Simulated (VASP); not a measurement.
# Ru3Rh2 (an interface model) in VASP: work function with PBE

Aim: the work function of Ru3Rh2 (an interface model) with PBE.

All numbers are computed with VASP 6.6.1; they aren't measurements. Logs are shortened: lines on timing, memory, paths and dates and some standing lists are left out, and cuts for length are marked.

## Step 1: The crystal as given

The cell holds a interface, 10 atoms: a = 2.719 Å, b = 2.719 Å, c = 32.123 Å, α = 90.00°, β = 90.00°, γ = 120.00°.

The cell was built by a generator and needn't be a form met in nature.

## Step 2: Work function, PBE

Input file INCAR:

```
PREC = Accurate
ENCUT = 520
EDIFF = 1E-6
ISMEAR = 1
SIGMA = 0.1
LREAL = False
LASPH = True
NELM = 100
ALGO = Fast
ISIF = 2
LWAVE = False
LCHARG = True
LDIPOL = True
IDIPOL = 3
DIPOL = 0.5 0.5 0.497
GGA = PE
LELF = True
LVHAR = True
LVACPOTAV = True
```

Input file KPOINTS:

```
Automatic mesh
0
Gamma
  14 14 1
```

Input file POSCAR:

```
Ru3Rh2                                  
1.0
    2.7193470000      0.0000000000      0.0000000000
   -1.3596735000      2.3550235400      0.0000000000
    0.0000000000      0.0000000000     32.1226475300
  Ru              Rh            
     6     4
Selective dynamics
Direct
     0.3333330000000032    0.6666669999999968    0.1867841099999978   F   F   F
     0.6666669999999968    0.3333330000000032    0.2508953705230920   T   T   T
     0.3333330000000032    0.6666669999999968    0.3176744011701634   T   T   T
     0.6666669999999968    0.3333330000000032    0.3857805572717369   T   T   T
     0.3333330000000032    0.6666669999999968    0.4520956647684100   T   T   T
     0.6666669999999968    0.3333330000000032    0.5173410556755409   T   T   T
     0.6666669999999968    0.3333330000000032    0.5945402521627794   T   T   T
     0.3333340000000007    0.6666659999999993    0.6634083538979141   T   T   T
     0.0000000000000000    0.0000000000000000    0.7317935960765884   T   T   T
     0.6666669999999968    0.3333330000000032    0.7988329509618597   T   T   T
```

Potentials or basis: VASP PAW PBE potentials, release 64 (Ru_pv, Rh_pv).

Command:

```bash
$ cat potpaw_PBE.64/Ru_pv/POTCAR potpaw_PBE.64/Rh_pv/POTCAR > POTCAR
$ mpirun -np 1 vasp_std > vasp.out
```

OUTCAR:

```text
PREC = Accurate
   ENCUT = 520
   EDIFF = 1E-6
   ISMEAR = 1
   LREAL = False
   LASPH = True
   NELM = 100
   ISIF = 2
   GGA = PE

 ion  position               nearest neighbor table
   1  0.333  0.667  0.187-   2 2.59   2 2.59   2 2.59
   2  0.667  0.333  0.251-   1 2.59   1 2.59   1 2.59   3 2.66   3 2.66   3 2.66
   3  0.333  0.667  0.318-   2 2.66   2 2.66   2 2.66   4 2.69   4 2.69   4 2.69
   4  0.667  0.333  0.386-   5 2.65   5 2.65   5 2.65   3 2.69   3 2.69   3 2.69
   5  0.333  0.667  0.452-   6 2.62   6 2.62   6 2.62   4 2.65   4 2.65   4 2.65
   6  0.667  0.333  0.517-   7 2.48   5 2.62   5 2.62   5 2.62
   7  0.667  0.333  0.595-   6 2.48   8 2.71   8 2.71   8 2.71
   8  0.333  0.667  0.663-   9 2.70   9 2.70   9 2.70   7 2.71   7 2.71   7 2.71
   9  0.000  0.000  0.732-  10 2.67  10 2.67  10 2.67   8 2.70   8 2.70   8 2.70
  10  0.667  0.333  0.799-   9 2.67   9 2.67   9 2.67

  LATTYP: Found a hexagonal cell.
 ALAT       =     2.7193470000
 C/A-ratio  =    11.8126327865

  Lattice vectors:

 A1 = (   2.7193470000,   0.0000000000,   0.0000000000)
 A2 = (  -1.3596735000,   2.3550235400,   0.0000000000)
 A3 = (   0.0000000000,   0.0000000000,  32.1226475300)

Analysis of symmetry for initial positions (statically):
=====================================================================
 Subroutine PRICEL returns:
 Original cell was already a primitive cell.

 Routine SETGRP: Setting up the symmetry group for a
 hexagonal supercell.

 Subroutine GETGRP returns: Found  6 space group operations
 (whereof  6 operations were pure point group operations)
 out of a pool of 24 trial point group operations.

The static configuration has the point symmetry C_3v.

Analysis of symmetry for dynamics (positions and initial velocities):
=====================================================================
 Subroutine PRICEL returns:
 Original cell was already a primitive cell.

 Routine SETGRP: Setting up the symmetry group for a
 hexagonal supercell.

 Subroutine GETGRP returns: Found  6 space group operations
 (whereof  6 operations were pure point group operations)
 out of a pool of 24 trial point group operations.

The dynamic configuration has the point symmetry C_3v.

Analysis of constrained symmetry for selective dynamics:
=====================================================================
 Subroutine PRICEL returns:
 Original cell was already a primitive cell.

 Routine SETGRP: Setting up the symmetry group for a
 hexagonal supercell.

 Subroutine GETGRP returns: Found  6 space group operations
 (whereof  6 operations were pure point group operations)
 out of a pool of 24 trial point group operations.

The constrained configuration has the point symmetry C_3v.

 Subroutine INISYM returns: Found  6 space group operations
 (whereof  6 operations are pure point group operations),
 and found     1 'primitive' translations

----------------------------------------------------------------------------------------

                                     Primitive cell

  volume of cell :     205.7175

  direct lattice vectors                    reciprocal lattice vectors
     2.719347000  0.000000000  0.000000000     0.367735342  0.212312103  0.000000000
    -1.359673500  2.355023540  0.000000000     0.000000000  0.424624206  0.000000000
     0.000000000  0.000000000 32.122647530     0.000000000  0.000000000  0.031130684

  length of vectors
     2.719347000  2.719346962 32.122647530     0.424624200  0.424624206  0.031130684

  position of ions in fractional coordinates (direct lattice)
     0.333333000  0.666667000  0.186784110
     0.666667000  0.333333000  0.250895371
     0.333333000  0.666667000  0.317674401
     0.666667000  0.333333000  0.385780557
     0.333333000  0.666667000  0.452095665
     0.666667000  0.333333000  0.517341056
     0.666667000  0.333333000  0.594540252
     0.333334000  0.666666000  0.663408354
     0.000000000  0.000000000  0.731793596
     0.666667000  0.333333000  0.798832951

  ion indices of the primitive-cell ions
   primitive index   ion index
                 1           1
                 2           2
                 3           3
                 4           4
                 5           5
                 6           6
                 7           7
                 8           8
                 9           9
                10          10

----------------------------------------------------------------------------------------

 KPOINTS: Automatic mesh

Automatic generation of k-mesh.
 Grid dimensions read from file:
 generate k-points for:   14   14    1

 Generating k-lattice:

  Cartesian coordinates                     Fractional coordinates (reciprocal lattice)
     0.026266810  0.015165150  0.000000000     0.071428571  0.000000000  0.000000000
     0.000000000  0.030330300  0.000000000     0.000000000  0.071428571  0.000000000
     0.000000000  0.000000000  0.031130684     0.000000000  0.000000000  1.000000000

  Length of vectors
     0.030330300  0.030330300  0.031130684

  Shift w.r.t. Gamma in fractional coordinates (k-lattice)
     0.000000000  0.000000000  0.000000000

 Subroutine IBZKPT returns following result:
 ===========================================

 Found     24 irreducible k-points:

 Following reciprocal coordinates:
            Coordinates               Weight
  0.000000  0.000000  0.000000      1.000000
  0.071429  0.000000  0.000000      6.000000
  0.142857  0.000000  0.000000      6.000000
  0.214286  0.000000  0.000000      6.000000
  0.285714  0.000000  0.000000      6.000000
  0.357143 -0.000000  0.000000      6.000000
[... 16 lines left out ...]
  0.285714  0.285714  0.000000      6.000000
  0.357143  0.285714  0.000000      6.000000
   k-points           NKPTS =     24   k-points in BZ     NKDIM =     24   number of bands    NBANDS=     86
   number of dos      NEDOS =    301   number of ions     NIONS =     10
   total plane-waves  NPLWV =  96000
   dimension x,y,z NGX =    20 NGY =   20 NGZ =  240
   dimension x,y,z NGXF=    40 NGYF=   40 NGZF=  480
   ions per type =               6   4
   NGX,Y,Z   is equivalent  to a cutoff of  12.23, 12.23, 12.42 a.u.
   NGXF,Y,Z  is equivalent  to a cutoff of  24.45, 24.45, 24.84 a.u.
 SYSTEM =  unknown system
   PREC   = accura    normal or accurate (medium, high low for compatibility)
   ISTART =      0    job   : 0-new  1-cont  2-samecut
   ICHARG =      2    charge: 1-file 2-atom 10-const
   ISPIN  =      1    spin polarized calculation?
   LNONCOLLINEAR =      F non collinear calculations
   LSORBIT =      F    spin-orbit coupling
   LASPH  =      T    aspherical Exc in radial PAW
   ENCUT  =  520.0 eV  38.22 Ry    6.18 a.u.   5.06  5.06 59.73*2*pi/ulx,y,z
   NELM   =    100;   NELMIN=  2; NELMDL= -5     # of ELM steps
   EDIFF  = 0.1E-05   stopping-criterion for ELM
   LREAL  =      F    real-space projection
   EDIFFG = 0.1E-04   stopping-criterion for IOM
   NSW    =      0    number of steps for IOM
   IBRION =     -1    ionic relax: 0-MD 1-quasi-New 2-CG
   NFREE  =      0    steps in history (QN), initial steepest desc. (CG)
   ISIF   =      2    stress and relaxation
   ISYM   =      2    0-nonsym 1-usesym 2-fastsym
   POTIM  = 0.5000    time-step for ionic-motion
   TEBEG  =    0.0;   TEEND  =   0.0 temperature during run
   PSTRESS=    0.0 pullay stress
   NELECT =     144.0000    total number of electrons
   NUPDOWN=      -1.0000    fix difference up-down
   EMIN   =  10.00;   EMAX   =-10.00  energy-range for DOS
   EFERMI =   0.00;   METHOD = LEGACY
   ISMEAR =     1;   SIGMA  =   0.10  broadening in eV -4-tet -1-fermi 0-gaus
   EFERMI_NEDOS =   21; number of points for ismear=-14 and -15
   IALGO  =     68    algorithm
   IMIX   =      4    mixing-type and parameters
     AMIX     =   0.40;   BMIX     =  1.00
     AMIX_MAG =   1.60;   BMIX_MAG =  1.00
  volume/ion in A,a.u.               =      20.57       138.83
  Fermi-wavevector in a.u.,A,eV,Ry     =   1.453579  2.746866 28.747633  2.112891
  Thomas-Fermi vector in A             =   2.570829
   LORBIT       =      0    0 simple, 1 ext, 2 COOP (PROOUT), +10 PAW based schemes
   GGA     = PE    functional components
   LHFCALC =     F    Hartree Fock is set to
   AEXX    =    0.0000 exact exchange contribution
   IVDW    =     0    specifies the selected vdW correction
   LEPSILON=     F    determine dielectric tensor
   LRPA    =     F    only Hartree local field effects (RPA)
 non-spin polarized calculation
 RMM-DIIS sequential band-by-band and
 Methfessel and Paxton  Order N= 1 SIGMA  =   0.10
  energy-cutoff  :      520.00
  volume of cell :      205.72
 maximum number of plane-waves:      5585
   NGX = 11   NGY = 11   NGZ =119

 dipolmoment           0.000000      0.000000     -0.009672 electrons x Angstroem

 number of electron     144.0000022 magnetization

 dipolmoment           0.000000      0.000000      0.004622 electrons x Angstroem

 Free energy of the ion-electron system (eV)
  ---------------------------------------------------
  ext. energy  EPLUGINS =         0.00000000
  ---------------------------------------------------
  free energy    TOTEN  =       -82.07735844 eV

  energy without entropy =      -82.07902622  energy(sigma->0) =      -82.07791437

 E-fermi :   6.5624     XC(G=0): -10.0872

 val. band max:        6.5507851638   @ k =   0.3571   0.0714   0.0000
 cond. band min:       6.5628154748   @ k =   0.3571   0.2143   0.0000
 fundamental gap:      0.0120303110
 Fermi energy:         6.5624011117

 k-point     1 :       0.0000    0.0000    0.0000
  band No.  band energies     occupation
      1     -40.3716      2.00000
      2     -40.0761      2.00000
      3     -39.8618      2.00000
      4     -39.8618      2.00000
      5     -39.7707      2.00000
      6     -39.7567      2.00000
[... 76 lines left out ...]
     83       7.4280     -0.00000
     84       7.4542     -0.00000

 k-point     2 :       0.0714    0.0000    0.0000
  band No.  band energies     occupation
      1     -40.3638      2.00000
      2     -40.0765      2.00000
      3     -39.8862      2.00000
      4     -39.8685      2.00000
      5     -39.7948      2.00000
      6     -39.7624      2.00000
[... 1903 lines left out ...]
     83      11.9095      0.00000
     84      12.3482      0.00000

 k-point    24 :       0.3571    0.2857    0.0000
  band No.  band energies     occupation
      1     -40.2835      2.00000
      2     -40.2405      2.00000
      3     -40.2095      2.00000
      4     -40.1089      2.00000
      5     -40.0520      2.00000
      6     -40.0292      2.00000
[... 76 lines left out ...]
     83      13.1520      0.00000
     84      13.3168      0.00000
 [bands above 84 left out]

------------------------ aborting loop because EDIFF is reached ----------------------------------------

  FORCE on cell =-STRESS in cart. coord.  units (eV):
  Direction    XX          YY          ZZ          XY          YZ          ZX
  --------------------------------------------------------------------------------------
  -------------------------------------------------------------------------------------
  Total       -3.3666515     -3.3666514     -0.5265197      0.0000000      0.0000000      0.0000000
  in kB      -26.2202923    -26.2202914     -4.1006622      0.0000000      0.0000000      0.0000000
  external PRESSURE =     -18.8470820 kB  Pullay stress =       0.0000000 kB

 VOLUME and BASIS-vectors are now :
 -----------------------------------------------------------------------------
  energy-cutoff  :      520.00
  volume of cell :      205.72
      direct lattice vectors                 reciprocal lattice vectors
     2.719347000  0.000000000  0.000000000     0.367735342  0.212312103  0.000000000
    -1.359673500  2.355023540  0.000000000     0.000000000  0.424624206  0.000000000
     0.000000000  0.000000000 32.122647530     0.000000000  0.000000000  0.031130684

 POSITION                                       TOTAL-FORCE (eV/Angst)
 -----------------------------------------------------------------------------------
     -0.00000      1.57002      6.00000        -0.000000      0.000000      0.014222
      1.35967      0.78501      8.05942        -0.000000      0.000000      0.008029
     -0.00000      1.57002     10.20454         0.000000     -0.000000     -0.005075
      1.35967      0.78501     12.39229        -0.000000      0.000000      0.010342
     -0.00000      1.57002     14.52251         0.000000     -0.000000      0.007545
      1.35967      0.78501     16.61836         0.000000      0.000000     -0.014838
      1.35967      0.78501     19.09821        -0.000000      0.000000     -0.000353
      0.00000      1.57001     21.31043         0.000000      0.000000     -0.004150
      0.00000      0.00000     23.50715        -0.000000      0.000000     -0.003698
      1.35967      0.78501     25.66063        -0.000000     -0.000000     -0.012025
 -----------------------------------------------------------------------------------
    total drift:                               -0.005636      0.003254     -0.005008

  FREE ENERGIE OF THE ION-ELECTRON SYSTEM (eV)
  ---------------------------------------------------
  free  energy   TOTEN  =       -82.0773584421 eV

  energy  without entropy=      -82.0790262207  energy(sigma->0) =      -82.07791437

 vacuum level on the upper side and lower side of the slab        11.701        11.569
```

It took 17 min on 1 thread of Intel Xeon Platinum 8488C (Sapphire Rapids), shared host; peak memory 0.49 GiB.

Results:

```yaml
Free_energy: -82.0774 eV
Largest_force: 0.015 eV/Å
Band_gap_on_the_k_mesh: none (metal or under the smearing width)
Work_function_of_the_upper_face: 5.14 eV
Work_function_of_the_lower_face: 5.01 eV
```

Forces on the atoms (eV/Å):
```
Ru   0.000  0.000  0.014
Ru   0.000  0.000  0.008
Ru   0.000  0.000 -0.005
Ru   0.000  0.000  0.010
Ru   0.000  0.000  0.008
Ru   0.000  0.000 -0.015
Rh   0.000  0.000  0.000
Rh   0.000  0.000 -0.004
Rh   0.000  0.000 -0.004
Rh   0.000  0.000 -0.012
```
